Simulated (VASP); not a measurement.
Computed with PW91 GGA, VASP's PBE PAW potentials (set 64) (plane waves; VASP).

VASP input:

POSCAR:
```
AlB2
1
    1.5031654413    -2.6035584529    -0.0000000000
    1.5031654413     2.6035584529    -0.0000000000
   -0.0000000000    -0.0000000000     3.2982248430
Al B
1 2
Direct
  1.0000000000   0.0000000000   0.0000000000
  0.3333330000   0.6666670000   0.5000000000
  0.6666670000   0.3333330000   0.5000000000
```

**INCAR**
```
# general
SYSTEM = AlB2
PREC   = Accurate
ENCUT  = 520   # plane-wave cut-off (eV)
LREAL  = .FALSE.
LASPH  = .TRUE.   # aspherical one-centre terms
ICHARG = 11   # fixed density

# electronic loop
EDIFF  = 1E-7
NELM   = 100
ALGO   = Normal   # blocked Davidson

# smearing
ISMEAR = 0
SIGMA  = 0.05   # width (eV)

# functional
GGA    = 91

# output
LWAVE  = .FALSE.
LCHARG = .FALSE.
LORBIT = 11   # lm-projected
```

### KPOINTS
```
k-points along high-symmetry lines
10
Line-mode
Reciprocal
  0.000000   0.000000   0.000000 ! GAMMA
  0.000000   0.500000   0.000000 ! M

  0.000000   0.500000   0.000000 ! M
 -0.333333   0.666667   0.000000 ! K

 -0.333333   0.666667   0.000000 ! K
  0.000000   0.000000   0.000000 ! GAMMA

  0.000000   0.000000   0.000000 ! GAMMA
  0.000000   0.000000   0.500000 ! A

  0.000000   0.000000   0.500000 ! A
  0.000000   0.500000   0.500000 ! L

  0.000000   0.500000   0.500000 ! L
 -0.333333   0.666667   0.500000 ! H

 -0.333333   0.666667   0.500000 ! H
  0.000000   0.000000   0.500000 ! A

  0.000000   0.500000   0.500000 ! L
  0.000000   0.500000   0.000000 ! M

 -0.333333   0.666667   0.500000 ! H
 -0.333333   0.666667   0.000000 ! K
```

POTCAR, in this order: Al B (PBE.64 set). Program: vasp_std. Read from the step before: CHGCAR.

The resulting files:

### OSZICAR
```
       N       E                     dE             d eps       ncg     rms          rms(c)
DAV:   1     0.686936281564E+01    0.68694E+01   -0.37372E+03  1448   0.861E+02
DAV:   2    -0.157945996563E+02   -0.22664E+02   -0.21409E+02  2096   0.115E+02
DAV:   3    -0.160508587256E+02   -0.25626E+00   -0.25541E+00  1888   0.150E+01
DAV:   4    -0.160516981966E+02   -0.83947E-03   -0.83946E-03  2192   0.747E-01
DAV:   5    -0.160517018239E+02   -0.36272E-05   -0.36275E-05  2008   0.314E-02
DAV:   6    -0.160517018660E+02   -0.42108E-07   -0.41871E-07  2152   0.291E-03
   1 F= -.16051702E+02 E0= -.16051319E+02  d E =-.765830E-03
```

### OUTCAR
```
 val. band max:        9.4186489109   @ k =  -0.0741   0.1481   0.0000

 cond. band min:       9.4646015959   @ k =  -0.2593   0.5185   0.5000



 k-point     1 :       0.0000    0.0000    0.0000
  band No.  band energies     occupation
      1      -5.7525      2.00000
      2       4.6858      2.00000
      3       8.3765      2.00000
      4       8.3766      2.00000
      5       9.1379      2.00000
      6      13.4008      0.00000
      7      13.4009      0.00000
      8      16.9116      0.00000

 k-point     2 :       0.0000    0.0556    0.0000
  band No.  band energies     occupation
      1      -5.6948      2.00000
      2       4.7449      2.00000
      3       8.0375      2.00000
      4       8.1955      2.00000
      5       9.1865      2.00000
      6      13.3561      0.00000
      7      13.6930      0.00000
      8      17.0084      0.00000

 k-point     3 :       0.0000    0.1111    0.0000
  band No.  band energies     occupation
      1      -5.5219      2.00000
      2       4.9218      2.00000
      3       7.1611      2.00000
      4       7.7540      2.00000
      5       9.3392      1.99234
      6      13.1883      0.00000
      7      14.4646      0.00000
      8      17.2531      0.00000

 k-point     4 :       0.0000    0.1667    0.0000
  band No.  band energies     occupation
      1      -5.2344      2.00000
      2       5.2154      2.00000
      3       5.9986      2.00000
      4       7.2175      2.00000
      5       9.5949      0.00000
      6      12.9100      0.00000
      7      15.5374      0.00000
      8      17.3144      0.00000

 k-point     5 :       0.0000    0.2222    0.0000
  band No.  band energies     occupation
      1      -4.8333      2.00000
      2       4.7242      2.00000
      3       5.6233      2.00000
      4       6.6907      2.00000
      5       9.9467      0.00000
      6      12.5940      0.00000
      7      16.1180      0.00000
      8      16.7772      0.00000
...
```

The density is held fixed in this step, so its total energy and stress have no physical meaning.

The compound is AlB2 in the AlB2 type structure. It was relaxed first. The electron count is odd and the run is not spin-polarised, which forces a metal.
